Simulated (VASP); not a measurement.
Output of a VASP run:

**OSZICAR**
```
       N       E                     dE             d eps       ncg     rms          rms(c)
DAV:   1    -0.549453590219E+02   -0.54945E+02   -0.17347E+00  1440   0.814E+00    0.339E+00
DAV:   2    -0.549418671676E+02    0.34919E-02   -0.81982E-02  1464   0.259E+00    0.220E+00
DAV:   3    -0.549304242871E+02    0.11443E-01   -0.43005E-02  1368   0.136E+00    0.105E+00
DAV:   4    -0.549301773352E+02    0.24695E-03   -0.80580E-03  1656   0.510E-01    0.521E-01
DAV:   5    -0.549296258356E+02    0.55150E-03   -0.17436E-03  1416   0.258E-01    0.257E-01
DAV:   6    -0.549295721794E+02    0.53656E-04   -0.41858E-04  1376   0.122E-01    0.139E-01
DAV:   7    -0.549295373774E+02    0.34802E-04   -0.36542E-05  1608   0.463E-02    0.737E-02
DAV:   8    -0.549295299290E+02    0.74484E-05   -0.39028E-05  1384   0.349E-02    0.360E-02
DAV:   9    -0.549295299132E+02    0.15787E-07   -0.37244E-06  1168   0.147E-02
   1 F= -.54929530E+02 E0= -.54929530E+02  d E =-.952884E-13
       N       E                     dE             ncg
```

**OUTCAR**
```
------------------------ aborting loop because EDIFF is reached ----------------------------------------
  FORCE on cell =-STRESS in cart. coord.  units (eV):
  Direction    XX          YY          ZZ          XY          YZ          ZX
  --------------------------------------------------------------------------------------
  Total       -1.7474444     -1.7474440     -1.5952957      0.0000000      0.0000000      0.0000000
  in kB      -38.1019990    -38.1019889    -34.7844856      0.0000000      0.0000000      0.0000000
  external PRESSURE =     -36.9961578 kB  Pullay stress =       0.0000000 kB
  volume of cell :       73.48
      direct lattice vectors                 reciprocal lattice vectors
     3.626814869  0.000000000  0.000000000     0.275724027  0.159189362  0.000000000
    -1.813407434  3.140913392  0.000000000     0.000000000  0.318378725  0.000000000
     0.000000000  0.000000000  6.450373262     0.000000000  0.000000000  0.155029788
 POSITION                                       TOTAL-FORCE (eV/Angst)
 -----------------------------------------------------------------------------------
      1.81341      1.04697      1.90929        -0.000000      0.000000      0.238624
     -0.00000      2.09394      4.54108         0.000000      0.000000     -0.238624
      0.00000      0.00000      0.00000         0.000000      0.000000      0.000000
     -0.00000      2.09394      2.35611         0.000000     -0.000000      0.078397
      1.81341      1.04697      4.09426         0.000000      0.000000     -0.078397
 -----------------------------------------------------------------------------------
    total drift:                                0.000000     -0.000000     -0.000000
  FREE ENERGIE OF THE ION-ELECTRON SYSTEM (eV)
  ---------------------------------------------------
  free  energy   TOTEN  =       -54.9295299132 eV

  energy  without entropy=      -54.9295299132  energy(sigma->0) =      -54.92952991

  exchange ACFDT corr.  =         0.00000000  see jH, gK, PRB 81, 115126
```
(Selected blocks of OUTCAR.)

POSCAR:
```
Zr2SN2
1
    3.6268148687    -0.0000000000     0.0000000000
   -1.8134074344     3.1409133918     0.0000000000
    0.0000000000     0.0000000000     6.4503732618
Zr S N
2 1 2
Direct
  0.6666670000   0.3333330000   0.2959969305
  0.3333330000   0.6666670000   0.7040030695
  0.0000000000   0.0000000000   0.0000000000
  0.3333330000   0.6666670000   0.3652675721
  0.6666670000   0.3333330000   0.6347324279
```

Task: Write an INCAR and KPOINTS that could have produced this output.

Result: This is not unique; one that fits is the input of the run itself, HSE06 screened hybrid, plane waves, VASP's PBE PAW potentials (set 64).

KPOINTS:
```
Automatic mesh
0
Gamma
6 6 4
0 0 0
```

File KPOINTS_OPT:
```
named points and PBE's band edges
8
Reciprocal
  0.000000   0.000000   0.000000 1 ! GAMMA
  0.000000   0.000000   0.500000 1 ! A
  0.333330   0.333330   0.000000 1 ! K
  0.333330   0.333330   0.500000 1 ! H
  0.500000   0.000000   0.000000 1 ! M
  0.500000   0.000000   0.500000 1 ! L
  0.055560   0.000000   0.000000 1 ! near an edge
  0.351850   0.296300   0.000000 1 ! near an edge
```

INCAR:
```
AEXX = 0.25
ALGO = Normal
EDIFF = 1E-6
ENCUT = 500
GGA = PE
HFSCREEN = 0.2
ISIF = 2
ISMEAR = 0
ISYM = 3
LASPH = .True.
LCHARG = .False.
LHFCALC = .True.
LMAXMIX = 4
LREAL = .False.
LWAVE = .False.
NELM = 60
PREC = Accurate
PRECFOCK = Fast
SIGMA = 0.05
SYSTEM = Zr2SN2
```

POTCAR, in this order: Zr_sv S N (PBE.64 set). Program: vasp_std. Read from the step before: WAVECAR.

The structure comes from a computed database's Zr2SN2 entry (P-3m1); how it stands against other phases isn't given here. It was relaxed first.
